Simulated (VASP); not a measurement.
All values below come from optB88-vdW, VASP's PBE PAW potentials (set 64) (plane waves; VASP).

VASP ran on this input.

### INCAR
```
SYSTEM = Yb
PREC = Accurate; ENCUT = 520; LREAL = .False.
LASPH = .True.
EDIFF = 1E-7; NELM = 100; ALGO = Normal
LMAXMIX = 6
ISMEAR = 0; SIGMA = 0.05
GGA = BO; LUSE_VDW = .True.; AGGAC = 0.0
PARAM1 = 0.1833333333; PARAM2 = 0.22
ISIF = 2
LWAVE = .False.; LCHARG = .False.
```

### KPOINTS
```
Automatic mesh
0
Gamma
9 9 9
```

POSCAR:
```
Yb
1
    0.0000000000     2.7069928407     2.7069928407
    2.7069928407     0.0000000000     2.7069928407
    2.7069928407     2.7069928407     0.0000000000
Yb
1
Direct
  0.0000000000   0.0000000000   0.0000000000
```

POTCAR, in this order: Yb_2 (PBE.64 set). Program: vasp_std.

Output

**OUTCAR**
```
 ion  position               nearest neighbor table
   1  0.000  0.000  0.000-
  LATTYP: Found a face centered cubic cell.
 ALAT       =     5.4139856814
 Subroutine PRICEL returns:
 Original cell was already a primitive cell.
 Subroutine GETGRP returns: Found 48 space group operations
The static configuration has the point symmetry O_h .
The dynamic configuration has the point symmetry O_h .
 Subroutine INISYM returns: Found 48 space group operations
 Subroutine IBZKPT returns following result:
 Found     35 irreducible k-points:

 Following reciprocal coordinates:
            Coordinates               Weight
  0.000000  0.000000  0.000000      1.000000
  0.111111  0.000000  0.000000      8.000000
  0.222222  0.000000  0.000000      8.000000
  0.333333  0.000000  0.000000      8.000000
  0.444444  0.000000  0.000000      8.000000
  0.111111  0.111111  0.000000      6.000000
  0.222222  0.111111  0.000000     24.000000
  0.333333  0.111111  0.000000     24.000000
  0.444444  0.111111  0.000000     24.000000
 -0.444444  0.111111  0.000000     24.000000
 -0.333333  0.111111  0.000000     24.000000
 -0.222222  0.111111  0.000000     24.000000
 -0.111111  0.111111  0.000000     12.000000
  0.222222  0.222222  0.000000      6.000000
  0.333333  0.222222  0.000000     24.000000
  0.444444  0.222222  0.000000     24.000000
 -0.444444  0.222222  0.000000     24.000000
 -0.333333  0.222222  0.000000     24.000000
 -0.222222  0.222222  0.000000     12.000000
  0.333333  0.333333  0.000000      6.000000
  0.444444  0.333333  0.000000     24.000000
 -0.444444  0.333333  0.000000     24.000000
 -0.333333  0.333333  0.000000     12.000000
  0.444444  0.444444  0.000000      6.000000
 -0.444444  0.444444  0.000000     12.000000
  0.333333  0.222222  0.111111     24.000000
  0.444444  0.222222  0.111111     48.000000
 -0.444444  0.222222  0.111111     48.000000
  0.444444  0.333333  0.111111     24.000000
 -0.444444  0.333333  0.111111     48.000000
 -0.333333  0.333333  0.111111     48.000000
 -0.222222  0.333333  0.111111     24.000000
 -0.444444  0.444444  0.111111     24.000000
 -0.333333  0.444444  0.111111     24.000000
 -0.333333  0.444444  0.222222     24.000000
   k-points           NKPTS =     35   k-points in BZ     NKDIM =     35   number of bands    NBANDS=      8
   number of dos      NEDOS =    301   number of ions     NIONS =      1
   total plane-waves  NPLWV =  21952
   dimension x,y,z NGX =    28 NGY =   28 NGZ =   28
   dimension x,y,z NGXF=    56 NGYF=   56 NGZF=   56
   ions per type =               1
   PREC   = accura    normal or accurate (medium, high low for compatibility)
   ISTART =      0    job   : 0-new  1-cont  2-samecut
   ICHARG =      2    charge: 1-file 2-atom 10-const
   ISPIN  =      1    spin polarized calculation?
   LNONCOLLINEAR =      F non collinear calculations
   LSORBIT =      F    spin-orbit coupling
   INIWAV =      1    electr: 0-lowe 1-rand  2-diag
   ENCUT  =  520.0 eV  38.22 Ry    6.18 a.u.   7.12  7.12  7.12*2*pi/ulx,y,z
   NELM   =    100;   NELMIN=  2; NELMDL= -5     # of ELM steps
   EDIFF  = 0.1E-06   stopping-criterion for ELM
   LREAL  =      F    real-space projection
   NLSPLINE    = F    spline interpolate recip. space projectors
   LMAXMIX     =    6 max onsite mixed and CHGCAR
   VOSKOWN=      0    Vosko Wilk Nusair interpolation
   EDIFFG = 0.1E-05   stopping-criterion for IOM
   NSW    =      0    number of steps for IOM
   NBLOCK =      1;   KBLOCK =      1    inner block; outer block
   IBRION =     -1    ionic relax: 0-MD 1-quasi-New 2-CG
   NFREE  =      0    steps in history (QN), initial steepest desc. (CG)
...
```

File OSZICAR:
```
       N       E                     dE             d eps       ncg     rms          rms(c)
DAV:   1     0.527231360051E+01    0.52723E+01   -0.42836E+03   584   0.854E+02
DAV:   2     0.109337296409E+01   -0.41789E+01   -0.41570E+01   648   0.490E+01
DAV:   3     0.106344690179E+01   -0.29926E-01   -0.29926E-01   888   0.494E+00
DAV:   4     0.106334843761E+01   -0.98464E-04   -0.98464E-04   672   0.199E-01
DAV:   5     0.106334799522E+01   -0.44239E-06   -0.44222E-06   800   0.108E-02    0.751E+00
DAV:   6     0.105368296957E+01   -0.96650E-02   -0.14493E-03   656   0.271E-01    0.451E+00
DAV:   7     0.104780518431E+01   -0.58778E-02   -0.40410E-03   624   0.460E-01    0.481E-02
DAV:   8     0.104765929172E+01   -0.14589E-03   -0.16667E-04   600   0.856E-02    0.143E-02
DAV:   9     0.104763527762E+01   -0.24014E-04   -0.39341E-05   560   0.379E-02    0.376E-03
DAV:  10     0.104763533515E+01    0.57530E-07   -0.29961E-06   704   0.131E-02    0.124E-03
DAV:  11     0.104763527016E+01   -0.64993E-07   -0.46971E-08   576   0.220E-03
   1 F= 0.10476353E+01 E0= 0.10476424E+01  d E =-.142030E-04
```

### OUTCAR
```
------------------------ aborting loop because EDIFF is reached ----------------------------------------
  FORCE on cell =-STRESS in cart. coord.  units (eV):
  Direction    XX          YY          ZZ          XY          YZ          ZX
  --------------------------------------------------------------------------------------
  Total       -0.1897417     -0.1897417     -0.1897417     -0.0000000     -0.0000000      0.0000000
  in kB       -7.6627042     -7.6627042     -7.6627042     -0.0000000     -0.0000000      0.0000000
  external PRESSURE =      -7.6627042 kB  Pullay stress =       0.0000000 kB
  volume of cell :       39.67
      direct lattice vectors                 reciprocal lattice vectors
     0.000000000  2.706992841  2.706992841    -0.184706805  0.184706805  0.184706805
     2.706992841  0.000000000  2.706992841     0.184706805 -0.184706805  0.184706805
     2.706992841  2.706992841  0.000000000     0.184706805  0.184706805 -0.184706805
 POSITION                                       TOTAL-FORCE (eV/Angst)
 -----------------------------------------------------------------------------------
      0.00000      0.00000      0.00000         0.000000     -0.000000     -0.000000
 -----------------------------------------------------------------------------------
    total drift:                               -0.000000      0.000000     -0.000000
  FREE ENERGIE OF THE ION-ELECTRON SYSTEM (eV)
  ---------------------------------------------------
  free  energy   TOTEN  =         1.0476352702 eV

  energy  without entropy=        1.0476494731  energy(sigma->0) =        1.04764237
```
(Selected blocks of OUTCAR.)

The 4f electrons are frozen in the core of the Yb_2 potential, so the 4f levels are missing from the bands. The filled 4f shell of divalent Yb carries no moment, so a run without spin is fitting.

The crystal is elemental Yb in the fcc structure. This cell is one point of a volume scan, at 1.06 of the reference volume.
